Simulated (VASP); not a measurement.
VASP ran on this input.

### POSCAR
```
AlB2
1
    2.9008784700    -5.0244685287     0.0000000000
    2.9008784700     5.0244685287     0.0000000000
    0.0000000000     0.0000000000     6.2836304400
Al B
1 2
Direct
  0.0000000000   0.0000000000   0.0000000000
  0.3333330000   0.6666670000   0.5000000000
  0.6666670000   0.3333330000   0.5000000000
```

INCAR:
```
SYSTEM = AlB2
PREC = Accurate
ENCUT = 520
EDIFF = 1E-6
NELM = 100
ALGO = Normal
LREAL = .FALSE.
LASPH = .TRUE.
ISMEAR = 1
SIGMA = 0.1
GGA = PE
LWAVE = .FALSE.
LCHARG = .FALSE.
ISIF = 2
```

KPOINTS:
```
Automatic mesh
0
Gamma
4 4 3
0 0 0
```

POTCAR, in this order: Al B (PBE.64 set). Program: vasp_std.

Problem. Does this input run properly? What does VASP do?

Solution. There is a fault: the lattice was typed in bohr, and VASP reads ångström. The run ends without an error. Against the sound run, the energy per atom (σ→0) goes up by 4.491 eV/atom; the pressure rises by 5.84 GPa; the volume rises by 570 %.

### standard output
```
 POSCAR found type information on POSCAR AlB
 POSCAR found :  2 types and       3 ions
 Reading from existing POTCAR
 Reading from existing POTCAR
 LDA part: xc-table for (Slater+PW92), standard interpolation
 POSCAR, INCAR and KPOINTS ok, starting setup
 WAVECAR not read
 entering main loop
       N       E                     dE             d eps       ncg     rms          rms(c)
DAV:   1     0.137968869580E+02    0.13797E+02   -0.22799E+03   128   0.663E+02
DAV:   2    -0.277982171901E+01   -0.16577E+02   -0.16426E+02   200   0.672E+01
DAV:   3    -0.403078392767E+01   -0.12510E+01   -0.11507E+01   176   0.186E+01
DAV:   4    -0.407982909109E+01   -0.49045E-01   -0.46073E-01   224   0.283E+00
DAV:   5    -0.408035974204E+01   -0.53065E-03   -0.53055E-03   160   0.333E-01    0.189E+00
DAV:   6    -0.376258040889E+01    0.31778E+00   -0.10758E+00   224   0.250E+00    0.689E-01
DAV:   7    -0.374917113351E+01    0.13409E-01   -0.42236E-02   144   0.117E+00    0.427E-01
DAV:   8    -0.374909836509E+01    0.72768E-04   -0.21958E-02   192   0.990E-01    0.937E-02
DAV:   9    -0.375061716421E+01   -0.15188E-02   -0.34791E-03   240   0.319E-01    0.561E-02
DAV:  10    -0.375088746696E+01   -0.27030E-03   -0.34762E-03   256   0.188E-01    0.604E-02
DAV:  11    -0.375065810273E+01    0.22936E-03   -0.79925E-04   232   0.915E-02    0.156E-02
DAV:  12    -0.375065584128E+01    0.22615E-05   -0.22149E-05   152   0.321E-02    0.545E-03
DAV:  13    -0.375065511179E+01    0.72949E-06   -0.22045E-05   248   0.153E-02    0.213E-03
DAV:  14    -0.375065493324E+01    0.17855E-06   -0.11460E-06   144   0.548E-03
   1 F= -.37506549E+01 E0= -.37479540E+01  d E =-.810265E-02
```

File OUTCAR:
```
------------------------ aborting loop because EDIFF is reached ----------------------------------------
  FORCE on cell =-STRESS in cart. coord.  units (eV):
  Direction    XX          YY          ZZ          XY          YZ          ZX
  --------------------------------------------------------------------------------------
  Total       -4.7374888     -4.7374881     -2.8874117      0.0000000      0.0000000     -0.0000000
  in kB      -41.4379711    -41.4379651    -25.2556758      0.0000000      0.0000000     -0.0000000
  external PRESSURE =     -36.0438707 kB  Pullay stress =       0.0000000 kB
  volume of cell :      183.17
      direct lattice vectors                 reciprocal lattice vectors
     2.900878470 -5.024468529  0.000000000     0.172361581 -0.099513013  0.000000000
     2.900878470  5.024468529  0.000000000     0.172361581  0.099513013  0.000000000
     0.000000000  0.000000000  6.283630440     0.000000000  0.000000000  0.159143669
 POSITION                                       TOTAL-FORCE (eV/Angst)
 -----------------------------------------------------------------------------------
      0.00000      0.00000      0.00000        -0.000000     -0.000000      0.000000
      2.90088      1.67483      3.14182        -0.000000      0.000000      0.000000
      2.90088     -1.67483      3.14182         0.000000     -0.000000      0.000000
 -----------------------------------------------------------------------------------
    total drift:                                0.000000     -0.000000      0.000000
  FREE ENERGIE OF THE ION-ELECTRON SYSTEM (eV)
  ---------------------------------------------------
  free  energy   TOTEN  =        -3.7506549332 eV

  energy  without entropy=       -3.7425522800  energy(sigma->0) =       -3.74795405
```
(Selected blocks of OUTCAR.)

To mend it, correct POSCAR, correct KPOINTS.
File POSCAR:
```
AlB2
1
    1.5351000000    -2.6588710000     0.0000000000
    1.5351000000     2.6588710000     0.0000000000
    0.0000000000     0.0000000000     3.3252000000
Al B
1 2
Direct
  0.0000000000   0.0000000000   0.0000000000
  0.3333330000   0.6666670000   0.5000000000
  0.6666670000   0.3333330000   0.5000000000
```
### KPOINTS
```
Automatic mesh
0
Gamma
9 9 7
0 0 0
```
The mended run (PBE GGA, plane waves, VASP's PBE PAW potentials (set 64)) converges, and its OSZICAR ends with
```
   1 F= -.17220883E+02 E0= -.17220797E+02  d E =-.256961E-03
```

The compound is AlB2 in the AlB2 type structure. The cell was not relaxed at this level. The electron count is odd and the run is not spin-polarised, which forces a metal.
